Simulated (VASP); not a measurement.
# CdCu2GeSe4 (P1) in VASP: single point with PBE

Aim: the single point of CdCu2GeSe4 with PBE.

Program: VASP 6.6.1. These are calculated values, not measurements. Logs are shortened: lines on timing, memory, paths and dates and some standing lists are left out, and cuts for length are marked.

**1. The cell of the first run**

The typed cell holds 8 atoms: a = 5.837 Å, b = 5.746 Å, c = 7.054 Å, α = 65.08°, β = 66.25°, γ = 90.11°.

**2. Single point, PBE**

File INCAR:

```
SYSTEM = CdCu2GeSe4
  PREC = Accurate
  ENCUT = 520
  EDIFF = 1E-6
  ISMEAR = -1
  SIGMA = 0.1
  LREAL = .FALSE.
  LASPH = .TRUE.
  NELM = 100
  ALGO = Fast
  ISIF = 2
  LWAVE = .FALSE.
  LCHARG = .TRUE.
  GGA = PE
  LELF = .TRUE.
  LVHAR = .TRUE.
  NBANDS = 46
```

File KPOINTS:

```
Automatic mesh
0
Gamma
  4 4 3
  0.5 0 0.5
```

File POSCAR:

```
CdCu2GeSe4
1.0
   -0.0054110000      5.8372930000      0.0368680000
    5.7453570000     -0.0054110000     -0.0528650000
    2.9216440000      2.8799060000     -5.7378220000
Se Ge Cd Cu
4 1 1 2
Direct
    0.4212880000      0.4005320000      0.6969510000
    0.5561830000      0.1131640000      0.2836050000
    0.8215230000      0.8620960000      0.7218160000
    0.1053130000      0.6309030000      0.2677010000
    0.5062750000      0.5268750000      0.9840170000
    0.0077610000      0.9930140000      0.0240460000
    0.7240960000      0.2414590000      0.4842580000
    0.2165480000      0.7590900000      0.4983020000
```

Potentials or basis: VASP PAW PBE potentials, release 64 (Se, Ge_d, Cd, Cu).

Started as:

```bash
cat potpaw_PBE.64/Se/POTCAR potpaw_PBE.64/Ge_d/POTCAR potpaw_PBE.64/Cd/POTCAR potpaw_PBE.64/Cu/POTCAR > POTCAR
mpirun -np 1 vasp_std > vasp.out
```

OUTCAR:

```text
SYSTEM = CdCu2GeSe4
   PREC = Accurate
   ENCUT = 520
   EDIFF = 1E-6
   ISMEAR = -1
   LREAL = .FALSE.
   LASPH = .TRUE.
   NELM = 100
   ISIF = 2
   GGA = PE

 ion  position               nearest neighbor table
   1  0.421  0.401  0.697-   7 2.29   8 2.56   5 2.63   6 2.75
   2  0.556  0.113  0.284-   8 2.31   7 2.35   5 2.54   6 2.82
   3  0.822  0.862  0.722-   5 2.18   7 2.36   8 2.45   6 3.08
   4  0.105  0.631  0.268-   6 2.32   8 2.34   7 2.58   5 2.66
   5  0.506  0.527  0.984-   3 2.18   2 2.54   1 2.63   4 2.66
   6  0.008  0.993  0.024-   4 2.32   1 2.75   2 2.82   3 3.08
   7  0.724  0.241  0.484-   1 2.29   2 2.35   3 2.36   4 2.58
   8  0.217  0.759  0.498-   2 2.31   4 2.34   3 2.45   1 2.56

  LATTYP: Found a triclinic cell.
 ALAT       =     6.9725996148
 B/A-ratio  =     0.8371930495
 C/A-ratio  =     0.8240259121
 COS(alpha) =     0.0019267682
 COS(beta)  =     0.3978433668
 COS(gamma) =     0.4090254271

  Lattice vectors:

 A1 = (   2.8237130000,  -2.8853170000,   5.6849570000)
 A2 = (   0.0054110000,  -5.8372930000,  -0.0368680000)
 A3 = (   5.7453570000,  -0.0054110000,  -0.0528650000)

Analysis of symmetry for initial positions (statically):
=====================================================================
 Subroutine PRICEL returns:
 Original cell was already a primitive cell.

 Routine SETGRP: Setting up the symmetry group for a
 triclinic supercell.

 Subroutine GETGRP returns: Found  1 space group operations
 (whereof  1 operations were pure point group operations)
 out of a pool of  2 trial point group operations.

The static configuration has the point symmetry C_1 .

Analysis of symmetry for dynamics (positions and initial velocities):
=====================================================================
 Subroutine PRICEL returns:
 Original cell was already a primitive cell.

 Routine SETGRP: Setting up the symmetry group for a
 triclinic supercell.

 Subroutine GETGRP returns: Found  1 space group operations
 (whereof  1 operations were pure point group operations)
 out of a pool of  2 trial point group operations.

The dynamic configuration has the point symmetry C_1 .

 Subroutine INISYM returns: Found  1 space group operations
 (whereof  1 operations are pure point group operations),
 and found     1 'primitive' translations

----------------------------------------------------------------------------------------

                                     Primitive cell

  volume of cell :     192.1393

  direct lattice vectors                    reciprocal lattice vectors
    -0.005411000  5.837293000  0.036868000     0.000953962  0.170768751  0.086197357
     5.745357000 -0.005411000 -0.052865000     0.174870680 -0.000399022  0.088842199
     2.921644000  2.879906000 -5.737822000    -0.001605028  0.001100940 -0.174546844

  length of vectors
     5.837411935  5.745602757  7.053542623     0.191292605  0.196144972  0.174557695

  position of ions in fractional coordinates (direct lattice)
     0.421288000  0.400532000  0.696951000
     0.556183000  0.113164000  0.283605000
     0.821523000  0.862096000  0.721816000
     0.105313000  0.630903000  0.267701000
     0.506275000  0.526875000  0.984017000
     0.007761000  0.993014000  0.024046000
     0.724096000  0.241459000  0.484258000
     0.216548000  0.759090000  0.498302000

  ion indices of the primitive-cell ions
   primitive index   ion index
                 1           1
                 2           2
                 3           3
                 4           4
                 5           5
                 6           6
                 7           7
                 8           8

----------------------------------------------------------------------------------------

 KPOINTS: Automatic mesh

Automatic generation of k-mesh.
 Grid dimensions read from file:
 generate k-points for:    4    4    3

 Generating k-lattice:

  Cartesian coordinates                     Fractional coordinates (reciprocal lattice)
     0.000238491  0.042692188  0.021549339     0.250000000  0.000000000 -0.000000000
     0.043717670 -0.000099756  0.022210550    -0.000000000  0.250000000  0.000000000
    -0.000535009  0.000366980 -0.058182281    -0.000000000  0.000000000  0.333333333

  Length of vectors
     0.047823151  0.049036243  0.058185898

  Shift w.r.t. Gamma in fractional coordinates (k-lattice)
     0.500000000  0.000000000  0.500000000

 Subroutine IBZKPT returns following result:
 ===========================================

 Found     24 irreducible k-points:

 Following reciprocal coordinates:
            Coordinates               Weight
  0.125000  0.000000  0.166667      2.000000
  0.375000  0.000000  0.166667      2.000000
 -0.375000  0.000000  0.166667      2.000000
 -0.125000  0.000000  0.166667      2.000000
  0.125000  0.250000  0.166667      2.000000
  0.375000  0.250000  0.166667      2.000000
[... 16 lines left out ...]
  0.125000  0.500000  0.500000      2.000000
  0.375000  0.500000  0.500000      2.000000
   k-points           NKPTS =     24   k-points in BZ     NKDIM =     24   number of bands    NBANDS=     46
   number of dos      NEDOS =    301   number of ions     NIONS =      8
   total plane-waves  NPLWV = 124416
   dimension x,y,z NGX =    48 NGY =   48 NGZ =   54
   dimension x,y,z NGXF=    96 NGYF=   96 NGZF=  108
   ions per type =               4   1   1   2
   NGX,Y,Z   is equivalent  to a cutoff of  13.67, 13.89, 12.73 a.u.
   NGXF,Y,Z  is equivalent  to a cutoff of  27.34, 27.78, 25.45 a.u.
 SYSTEM =  CdCu2GeSe4
   PREC   = accura    normal or accurate (medium, high low for compatibility)
   ISTART =      0    job   : 0-new  1-cont  2-samecut
   ICHARG =      2    charge: 1-file 2-atom 10-const
   ISPIN  =      1    spin polarized calculation?
   LNONCOLLINEAR =      F non collinear calculations
   LSORBIT =      F    spin-orbit coupling
   LASPH  =      T    aspherical Exc in radial PAW
   ENCUT  =  520.0 eV  38.22 Ry    6.18 a.u.  10.85 10.68 13.11*2*pi/ulx,y,z
   NELM   =    100;   NELMIN=  2; NELMDL= -5     # of ELM steps
   EDIFF  = 0.1E-05   stopping-criterion for ELM
   LREAL  =      F    real-space projection
   EDIFFG = 0.1E-04   stopping-criterion for IOM
   NSW    =      0    number of steps for IOM
   IBRION =     -1    ionic relax: 0-MD 1-quasi-New 2-CG
   NFREE  =      0    steps in history (QN), initial steepest desc. (CG)
   ISIF   =      2    stress and relaxation
   ISYM   =      2    0-nonsym 1-usesym 2-fastsym
   POTIM  = 0.5000    time-step for ionic-motion
   TEBEG  =    0.0;   TEEND  =   0.0 temperature during run
   PSTRESS=    0.0 pullay stress
   NELECT =      72.0000    total number of electrons
   NUPDOWN=      -1.0000    fix difference up-down
   EMIN   =  10.00;   EMAX   =-10.00  energy-range for DOS
   EFERMI =   0.00;   METHOD = LEGACY
   ISMEAR =    -1;   SIGMA  =   0.10  broadening in eV -4-tet -1-fermi 0-gaus
   EFERMI_NEDOS =   21; number of points for ismear=-14 and -15
   IALGO  =     68    algorithm
   IMIX   =      4    mixing-type and parameters
     AMIX     =   0.40;   BMIX     =  1.00
     AMIX_MAG =   1.60;   BMIX_MAG =  1.00
  volume/ion in A,a.u.               =      24.02       162.08
  Fermi-wavevector in a.u.,A,eV,Ry     =   1.180267  2.230381 18.953328  1.393030
  Thomas-Fermi vector in A             =   2.316563
   LORBIT       =      0    0 simple, 1 ext, 2 COOP (PROOUT), +10 PAW based schemes
   GGA     = PE    functional components
   LHFCALC =     F    Hartree Fock is set to
   AEXX    =    0.0000 exact exchange contribution
   IVDW    =     0    specifies the selected vdW correction
   LEPSILON=     F    determine dielectric tensor
   LRPA    =     F    only Hartree local field effects (RPA)
 non-spin polarized calculation
 RMM-DIIS sequential band-by-band and
  energy-cutoff  :      520.00
  volume of cell :      192.14
 maximum number of plane-waves:      5194
 NGX is ok and might be reduce to    48
   NGX = 21   NGY = 21   NGZ = 27

 number of electron      71.9999993 magnetization

 Free energy of the ion-electron system (eV)
  ---------------------------------------------------
  ext. energy  EPLUGINS =         0.00000000
  ---------------------------------------------------
  free energy    TOTEN  =       -28.07376228 eV

  energy without entropy =      -28.05051594  energy(sigma->0) =      -28.06213911

 E-fermi :   3.2235     XC(G=0):  -9.2818

 val. band max:        2.9943625764   @ k =   0.1250   0.0000   0.1667
 cond. band min:       3.4318349245   @ k =   0.3750   0.5000   0.5000
 fundamental gap:      0.4374723481
 Fermi energy:         3.2235155854

 k-point     1 :       0.1250    0.0000    0.1667
  band No.  band energies     occupation
      1     -22.3135      2.00000
      2     -22.2765      2.00000
      3     -22.2720      2.00000
      4     -22.2612      2.00000
      5     -22.2467      2.00000
      6     -11.2997      2.00000
[... 38 lines left out ...]
     45       8.3050      0.00000
     46       9.0686      0.00000

 k-point     2 :       0.3750    0.0000    0.1667
  band No.  band energies     occupation
      1     -22.3135      2.00000
      2     -22.2765      2.00000
      3     -22.2720      2.00000
      4     -22.2611      2.00000
      5     -22.2467      2.00000
      6     -11.1619      2.00000
[... 38 lines left out ...]
     45       8.6355      0.00000
     46       9.0298      0.00000

 k-point     3 :      -0.3750    0.0000    0.1667
  band No.  band energies     occupation
      1     -22.3135      2.00000
      2     -22.2765      2.00000
      3     -22.2720      2.00000
      4     -22.2611      2.00000
      5     -22.2467      2.00000
      6     -11.0250      2.00000
[... 38 lines left out ...]
     45       8.4401      0.00000
     46       8.9077      0.00000

 k-point     4 :      -0.1250    0.0000    0.1667
  band No.  band energies     occupation
      1     -22.3135      2.00000
      2     -22.2765      2.00000
      3     -22.2720      2.00000
      4     -22.2612      2.00000
      5     -22.2467      2.00000
      6     -11.2113      2.00000
[... 920 lines left out ...]
     45       8.3578      0.00000
     46       8.9001      0.00000

 k-point    23 :       0.1250    0.5000    0.5000
  band No.  band energies     occupation
      1     -22.3136      2.00000
      2     -22.2765      2.00000
      3     -22.2720      2.00000
      4     -22.2612      2.00000
      5     -22.2467      2.00000
      6     -11.0345      2.00000
[... 38 lines left out ...]
     45       8.4706      0.00000
     46       9.1937      0.00000

 k-point    24 :       0.3750    0.5000    0.5000
  band No.  band energies     occupation
      1     -22.3136      2.00000
      2     -22.2765      2.00000
      3     -22.2720      2.00000
      4     -22.2611      2.00000
      5     -22.2467      2.00000
      6     -11.0043      2.00000
[... 38 lines left out ...]
     45       8.3770      0.00000
     46       9.1846      0.00000

------------------------ aborting loop because EDIFF is reached ----------------------------------------

  FORCE on cell =-STRESS in cart. coord.  units (eV):
  Direction    XX          YY          ZZ          XY          YZ          ZX
  --------------------------------------------------------------------------------------
  -------------------------------------------------------------------------------------
  Total        4.7582231      3.7286075      3.6082526     -0.1261454     -0.6385440      4.7206857
  in kB       39.6770389     31.0914600     30.0878655     -1.0518793     -5.3245791     39.3640280
  external PRESSURE =      33.6187881 kB  Pullay stress =       0.0000000 kB

 VOLUME and BASIS-vectors are now :
 -----------------------------------------------------------------------------
  energy-cutoff  :      520.00
  volume of cell :      192.14
      direct lattice vectors                 reciprocal lattice vectors
    -0.005411000  5.837293000  0.036868000     0.000953962  0.170768751  0.086197357
     5.745357000 -0.005411000 -0.052865000     0.174870680 -0.000399022  0.088842199
     2.921644000  2.879906000 -5.737822000    -0.001605028  0.001100940 -0.174546844

 POSITION                                       TOTAL-FORCE (eV/Angst)
 -----------------------------------------------------------------------------------
      4.33516      4.46417     -4.00462         1.113588     -0.985114     -1.247310
      1.47575      4.06275     -1.61275         0.527105      0.327277      1.120782
      7.05749      6.86957     -4.15694         1.647844      2.472516      1.205184
      4.40632      1.38228     -1.56549        -3.008931      1.537487     -1.212566
      5.89929      5.78630     -5.65530        -1.942927     -2.035083     -1.840935
      5.77543      0.10918     -0.19018         1.860629     -1.845881      2.074459
      2.79818      5.62007     -2.76465         0.137847      0.364754      0.481603
      5.81593      2.69501     -2.89131        -0.335157      0.164044     -0.581217
 -----------------------------------------------------------------------------------
    total drift:                               -0.000266      0.001062     -0.000325

  FREE ENERGIE OF THE ION-ELECTRON SYSTEM (eV)
  ---------------------------------------------------
  free  energy   TOTEN  =       -28.0737622799 eV

  energy  without entropy=      -28.0505159432  energy(sigma->0) =      -28.06213911
```

Run time: 6.1 min. Hardware: 1 thread of Intel Xeon Platinum 8375C at 2.90GHz (Ice Lake), shared host; peak memory 0.47 GiB.

Results:

```yaml
Free_energy: -28.0738 eV
Pressure: 3.4 GPa
Largest_force: 3.590 eV/Å
Band_gap_on_the_k_mesh: 0.44 eV (least direct gap 0.49 eV)
```

Forces on the atoms (eV/Å):
```
Se   1.114 -0.985 -1.247
Se   0.527  0.327  1.121
Se   1.648  2.473  1.205
Se  -3.009  1.537 -1.213
Ge  -1.943 -2.035 -1.841
Cd   1.861 -1.846  2.074
Cu   0.138  0.365  0.482
Cu  -0.335  0.164 -0.581
```

Caveat: the cell stands under pressure; semilocal functionals underestimate gaps, and a narrow one can read as zero; a shifted mesh leaves out Γ, where band edges can lie; forces of over 1 eV/Å act on the atoms, so gaps and moduli don't describe the material at rest.
